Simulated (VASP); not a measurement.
Output of a VASP run:

OUTCAR:
```
 ion  position               nearest neighbor table
   1  0.000  0.000  0.000-   2 2.60   2 2.60   2 2.71   2 2.71
   2  0.235  0.265  0.265-   1 2.60   1 2.60   1 2.71   1 2.71
  LATTYP: Found a face centered orthorhombic cell.
 ALAT       =     6.0356780000
 B/A-ratio  =     1.0193834065
 C/A-ratio  =     1.0281270803
 Subroutine PRICEL returns:
 Original cell was already a primitive cell.
 Subroutine GETGRP returns: Found  2 space group operations
The static configuration has the point symmetry C_2 .
The dynamic configuration has the point symmetry C_2 .
 Subroutine INISYM returns: Found  2 space group operations
 Subroutine IBZKPT returns following result:
 Found    100 irreducible k-points:

 Following reciprocal coordinates:
            Coordinates               Weight
  0.000000  0.000000  0.000000      1.000000
  0.142857 -0.000000 -0.000000      4.000000
 -0.000000  0.142857  0.000000      4.000000
  0.285714  0.000000  0.000000      4.000000
  0.000000  0.285714  0.000000      4.000000
  0.428571 -0.000000  0.000000      4.000000
 -0.000000  0.428571 -0.000000      4.000000
  0.142857  0.142857  0.000000      2.000000
  0.285714  0.142857  0.000000      4.000000
  0.142857  0.285714  0.000000      4.000000
  0.428571  0.142857  0.000000      4.000000
  0.142857  0.428571 -0.000000      4.000000
 -0.428571  0.142857 -0.000000      4.000000
  0.142857 -0.428571  0.000000      4.000000
 -0.285714  0.142857 -0.000000      4.000000
  0.142857 -0.285714  0.000000      4.000000
 -0.142857  0.142857  0.000000      4.000000
  0.285714  0.285714  0.000000      2.000000
  0.428571  0.285714  0.000000      4.000000
  0.285714  0.428571 -0.000000      4.000000
 -0.428571  0.285714  0.000000      4.000000
  0.285714 -0.428571  0.000000      4.000000
 -0.285714  0.285714  0.000000      4.000000
  0.428571  0.428571  0.000000      2.000000
 -0.428571  0.428571 -0.000000      4.000000
  0.142857  0.000000  0.142857      2.000000
  0.285714  0.000000  0.142857      4.000000
 -0.142857  0.142857 -0.142857      4.000000
  0.428571 -0.000000  0.142857      4.000000
 -0.142857  0.285714 -0.142857      4.000000
 -0.428571  0.000000  0.142857      4.000000
 -0.142857  0.428571 -0.142857      4.000000
 -0.285714 -0.000000  0.142857      4.000000
 -0.142857 -0.428571 -0.142857      4.000000
 -0.142857  0.000000  0.142857      4.000000
  0.000000  0.142857  0.142857      2.000000
  0.285714  0.142857  0.142857      2.000000
 -0.000000  0.142857 -0.142857      2.000000
  0.428571  0.142857  0.142857      4.000000
  0.000000  0.285714 -0.142857      4.000000
   k-points           NKPTS =    100   k-points in BZ     NKDIM =    100   number of bands    NBANDS=     13
   number of dos      NEDOS =    301   number of ions     NIONS =      2
   total plane-waves  NPLWV =  23520
   dimension x,y,z NGX =    28 NGY =   28 NGZ =   30
   dimension x,y,z NGXF=    56 NGYF=   56 NGZF=   60
   ions per type =               1   1
   PREC   = accura    normal or accurate (medium, high low for compatibility)
   ISTART =      0    job   : 0-new  1-cont  2-samecut
   ICHARG =      2    charge: 1-file 2-atom 10-const
   ISPIN  =      1    spin polarized calculation?
   LNONCOLLINEAR =      F non collinear calculations
   LSORBIT =      F    spin-orbit coupling
   INIWAV =      1    electr: 0-lowe 1-rand  2-diag
   ENCUT  =  400.0 eV  29.40 Ry    5.42 a.u.   7.06  7.03  7.13*2*pi/ulx,y,z
   NELM   =    100;   NELMIN=  2; NELMDL= -5     # of ELM steps
   EDIFF  = 0.1E-05   stopping-criterion for ELM
   LREAL  =      F    real-space projection
   NLSPLINE    = F    spline interpolate recip. space projectors
   LMAXMIX     =    4 max onsite mixed and CHGCAR
   VOSKOWN=      0    Vosko Wilk Nusair interpolation
   EDIFFG = 0.1E-04   stopping-criterion for IOM
   NSW    =      0    number of steps for IOM
...
```

**OSZICAR**
```
       N       E                     dE             d eps       ncg     rms          rms(c)
DAV:   1     0.104076973307E+03    0.10408E+03   -0.73541E+03  2620   0.122E+03
DAV:   2    -0.345360359875E+00   -0.10442E+03   -0.10153E+03  2740   0.293E+02
DAV:   3    -0.775114843191E+01   -0.74058E+01   -0.73210E+01  3423   0.854E+01
DAV:   4    -0.793224272600E+01   -0.18109E+00   -0.18101E+00  3028   0.155E+01
DAV:   5    -0.793943714512E+01   -0.71944E-02   -0.71941E-02  3709   0.258E+00    0.427E+00
DAV:   6    -0.769089919834E+01    0.24854E+00   -0.45192E-01  3780   0.122E+01    0.240E+00
DAV:   7    -0.766928908906E+01    0.21610E-01   -0.13944E-01  3686   0.352E+00    0.702E-01
DAV:   8    -0.767031434099E+01   -0.10253E-02   -0.13319E-02  3098   0.168E+00    0.193E-01
DAV:   9    -0.767098941357E+01   -0.67507E-03   -0.13224E-03  3140   0.459E-01    0.113E-01
DAV:  10    -0.767110504331E+01   -0.11563E-03   -0.18119E-04  3623   0.176E-01    0.775E-02
DAV:  11    -0.767114905889E+01   -0.44016E-04   -0.14463E-04  2745   0.133E-01    0.559E-02
DAV:  12    -0.767115037612E+01   -0.13172E-05   -0.10252E-05  2850   0.296E-02    0.152E-02
DAV:  13    -0.767115061323E+01   -0.23711E-06   -0.23282E-06  3270   0.968E-03
   1 F= -.76711506E+01 E0= -.76711471E+01  d E =-.706260E-05
```

OUTCAR:
```
------------------------ aborting loop because EDIFF is reached ----------------------------------------
  FORCE on cell =-STRESS in cart. coord.  units (eV):
  Direction    XX          YY          ZZ          XY          YZ          ZX
  --------------------------------------------------------------------------------------
  Total        0.5007914      0.4672920      0.7781552      0.0000000     -0.6973325      0.0000000
  in kB       13.9272339     12.9956013     21.6408470      0.0000000    -19.3931307      0.0000000
  external PRESSURE =      16.1878941 kB  Pullay stress =       0.0000000 kB
  volume of cell :       57.61
      direct lattice vectors                 reciprocal lattice vectors
     0.000000000  3.102722000  3.017839000    -0.162531064  0.161148824  0.165681469
     3.076335000  0.000000000  3.017839000     0.162531064 -0.161148824  0.165681469
     3.076335000  3.102722000  0.000000000     0.162531064  0.161148824 -0.165681469
  FREE ENERGIE OF THE ION-ELECTRON SYSTEM (eV)
  ---------------------------------------------------
  free  energy   TOTEN  =        -7.6711506132 eV

  energy  without entropy=       -7.6711435506  energy(sigma->0) =       -7.67114708
```
(Selected blocks of OUTCAR.)

### POSCAR
```
InAs
1
    0.0000000000     3.1027220000     3.0178390000
    3.0763350000     0.0000000000     3.0178390000
    3.0763350000     3.1027220000     0.0000000000
In As
1 1
Direct
  0.0000000000   0.0000000000   0.0000000000
  0.2347120000   0.2652880000   0.2652880000
```

Reconstruct the remaining input files.

Several could match; the one computed here: the input of the run itself, PBE GGA, plane waves, VASP's PBE PAW potentials (set 64).

KPOINTS:
```
kpoints
0
gamma
 7 7 7
```

**INCAR**
```
SYSTEM = InAs
PREC = Accurate
ENCUT = 400
EDIFF = 1E-6
NELM = 100
ALGO = Normal
LREAL = .FALSE.
LASPH = .TRUE.
ISMEAR = 0
SIGMA = 0.05
GGA = PE
LMAXMIX = 4
LWAVE = .FALSE.
LCHARG = .FALSE.
ISIF = 2
```

POTCAR, in this order: In_d As (PBE.64 set). Program: vasp_std.

The compound is InAs in the zinc blende structure. The cell was not relaxed at this level, atoms are displaced from their ideal sites.
